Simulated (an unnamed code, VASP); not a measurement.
# K47Br29F18: VASP beside the unnamed code, part 2 of 2

One calculation is typed for both programs; each brings its own data sets. How far apart do they land? Of the first pair: The structure shown is the start of the unnamed-code relaxation below; VASP solves that cell, so the two are compared at the walk's first step.

VASP 6.6.1 and the unnamed code.

So far. Step 3 (VASP: single point, PBE, start cell, pair 1): The run ends at a pressure of -0.57 GPa, with forces up to 1.2 eV/Å.

### 4. Differences

Known differences besides the potentials themselves: the cutoff is 420 eV in the unnamed code and 520 eV in VASP (PREC = Accurate, projectors in real space). Total energies have different zeros and are not compared.

Forces on 10 of the 94 atoms, those with the largest forces and the largest differences (eV/Å; atoms numbered as in POSCAR):

| atom | unnamed code x, y, z | VASP x, y, z |
| --- | --- | --- |
| K6 | 0.524, 0.281, -0.876 | 0.528, 0.281, -0.877 |
| K14 | 0.460, -0.808, -0.235 | 0.461, -0.814, -0.238 |
| K15 | -0.422, -0.337, -0.599 | -0.427, -0.339, -0.593 |
| K19 | 0.628, 0.147, 0.474 | 0.641, 0.138, 0.465 |
| K22 | 0.224, -0.375, -0.797 | 0.222, -0.376, -0.800 |
| K41 | 0.138, 0.222, 0.601 | 0.141, 0.244, 0.632 |
| F49 | -0.104, -0.295, -0.328 | -0.110, -0.316, -0.347 |
| F59 | -0.251, -0.124, -0.477 | -0.262, -0.135, -0.454 |
| Br67 | 0.781, 0.303, 0.291 | 0.795, 0.307, 0.296 |
| Br71 | -0.946, 0.010, 0.737 | -0.959, 0.003, 0.749 |

The forces differ by 7.1 meV/Å r.m.s., which is 2.4 % of the r.m.s. force of 0.300 eV/Å (both taken over all components).

### 5. The unnamed code: relaxation, PBE

This run makes the geometry at which the two programs are then compared. The cell compared in this pair holds 3346.47 Å³, against 3833.26 Å³ for the pair before.

The structure compared here is the end of the unnamed-code relaxation.

This is the run of step 2 again, met here at its other cell.

### 6. VASP: single point, PBE, relaxed cell, pair 2

The same cell, functional, mesh and smearing now go to VASP, with its own data sets.

File INCAR:

```
SYSTEM = K47Br29F18
PREC = Accurate
ENCUT = 600
EDIFF = 1E-06
NELM = 120
ISMEAR = 0
SIGMA = 0.025
LREAL = Auto
ALGO = Normal
GGA = PE
NBANDS = 448
LORBIT = 11
LWAVE = .FALSE.
LCHARG = .FALSE.
ISIF = 2
LASPH = .TRUE.
GGA_COMPAT = .FALSE.
EFERMI = MIDGAP
NCORE = 2
```

File POSCAR:

```
K47Br29F18
1.0
   14.4434920000     -0.6530450000      0.1845530000
   -0.6530450000     15.2004410000     -0.3994810000
    0.1845530000     -0.3994810000     15.2846950000
K F Br
47 18 29
Direct
    0.2234900000      0.5656500000      0.3304000000
    0.0991400000      0.9967400000      0.0932200000
    0.8490000000      0.0378900000      0.2891400000
    0.5829000000      0.7644600000      0.3995500000
    0.8492200000      0.0656200000      0.5763800000
    0.7622600000      0.3217300000      0.8136600000
    0.4167200000      0.0681000000      0.9460900000
    0.6232500000      0.1648400000      0.4354900000
    0.2906300000      0.9989100000      0.7179600000
    0.2713100000      0.7586100000      0.8104600000
    0.1912000000      0.6530800000      0.5434100000
    0.7527700000      0.5727100000      0.1677200000
    0.7851300000      0.8027600000      0.5285200000
    0.7281400000      0.0410100000      0.8023100000
    0.4824300000      0.5600600000      0.8644600000
    0.2159700000      0.4189900000      0.5926600000
    0.1758300000      0.6316800000      0.1223300000
    0.2329100000      0.9165500000      0.4331200000
    0.1970100000      0.3314900000      0.1751300000
    0.8186100000      0.8202800000      0.9863900000
    0.2751500000      0.3956300000      0.8514500000
    0.0024100000      0.3641900000      0.8387600000
    0.6991900000      0.5726900000      0.7918700000
    0.0187000000      0.7638900000      0.2913600000
    0.5448700000      0.8138500000      0.9306300000
    0.7271300000      0.3513700000      0.3044300000
    0.1448300000      0.1992900000      0.6787700000
    0.4121000000      0.2276900000      0.2718300000
    0.8917200000      0.2464500000      0.1299600000
    0.5256500000      0.9470600000      0.5697400000
[... 58 atom lines left out ...]
    0.1222100000      0.4540300000      0.9933300000
    0.2943800000      0.1122500000      0.1234100000
    0.2058500000      0.9295800000      0.9101700000
    0.4118700000      0.6222400000      0.4377200000
    0.0001800000      0.7439500000      0.5195700000
    0.5007800000      0.9503100000      0.7764800000
```

File KPOINTS:

```
Automatic mesh
0
Gamma
1 1 1
0 0 0
```

The projector-augmented-wave data sets are K_sv, F and Br (PBE family, release 64).

The run is started by

```sh
mpirun -np 8 vasp_gam
```

Numbers of over 12 decimals in the logs are rounded to 6 here.

Output:

```text
[... set-up lines as in an earlier step ...]
 entering main loop
       N       E                     dE             d eps       ncg     rms          rms(c)
DAV:   1     0.889777830285E+04    0.88978E+04   -0.41396E+05   904   0.174E+03
DAV:   2     0.641325699689E+03   -0.82565E+04   -0.80396E+04  1144   0.465E+02
DAV:   3    -0.317957110890E+03   -0.95928E+03   -0.95629E+03  1120   0.139E+02
DAV:   4    -0.355365650428E+03   -0.37409E+02   -0.37310E+02  1056   0.301E+01
[...]
DAV:  19    -0.321099932137E+03   -0.33938E-05   -0.14695E-05  1112   0.843E-03    0.497E-03
DAV:  20    -0.321099933745E+03   -0.16081E-05   -0.61636E-06   896   0.566E-03    0.299E-03
DAV:  21    -0.321099933459E+03    0.28616E-06   -0.15757E-06   656   0.253E-03
   1 F= -.32109993E+03 E0= -.32109993E+03  d E =0.000000E+00
```

Hardware: 8 MPI ranks of Intel Xeon Platinum 8259CL at 2.50GHz (Skylake/Cascade Lake), shared host.

Parts of OUTCAR (step 6):

```text
  FREE ENERGIE OF THE ION-ELECTRON SYSTEM (eV)
  ---------------------------------------------------
  free  energy   TOTEN  =      -321.0999334590 eV

  energy  without entropy=     -321.0999334590  energy(sigma->0) =     -321.09993346

[... 2 further parts left out ...]
[key lines of the parts left out:]
E-fermi :  -0.2740
```

The run ends at a pressure of 0.04 GPa, with forces up to 0.072 eV/Å.

### 7. Comparison

What differs besides the data sets and the points named for the pairs above, as far as they apply: the cutoff is 420 eV in the unnamed code and 600 eV in VASP (PREC = Accurate, projectors in real space). Total energies have different zeros and are not compared.

The two programs side by side:

| quantity | unnamed code | VASP | difference |
| --- | --- | --- | --- |
| pressure (GPa) | 0.02 | 0.04 | -0.02 |
| gap on the k mesh (eV) | 3.927 | 3.926 | +0.001 |

The largest component of a force difference here is 22 meV/Å. A gap on the mesh is an upper bound, since the band edges may lie between its points.

### 8. Results

| Quantity | Value |
| --- | --- |
| r.m.s. force difference (single point, PBE, start cell, pair 1) | 2.4 % of the r.m.s. force |
| difference in gap on the k mesh (single point, PBE, relaxed cell, pair 2) | 0.0013 eV |
| r.m.s. force difference (single point, PBE, relaxed cell, pair 2) | 6.2 meV/Å |

In words: The r.m.s. force difference is 2.4 % of the r.m.s. force (single point, PBE, start cell, pair 1), within the 3 % picked in this series as the mark of a large difference. Such differences can come from data sets, numerical settings and the points named under the comparisons, not from the functional's error against experiment.

[Lines on the potential files, build, host, timing and source positions are cut from VASP's logs without a mark.]

[Logs are printed without paths, hosts, clocks, repeated set-up lines and the standing remarks that a program may print on its own settings, such as how far it seeks lower states.]

[Hosts, paths, dates, database ids (printed as entryN), source tags and the programs' standing remarks are cut or masked in the printed files.]

[VASP runs that did not converge can be left out without a line of their own.]
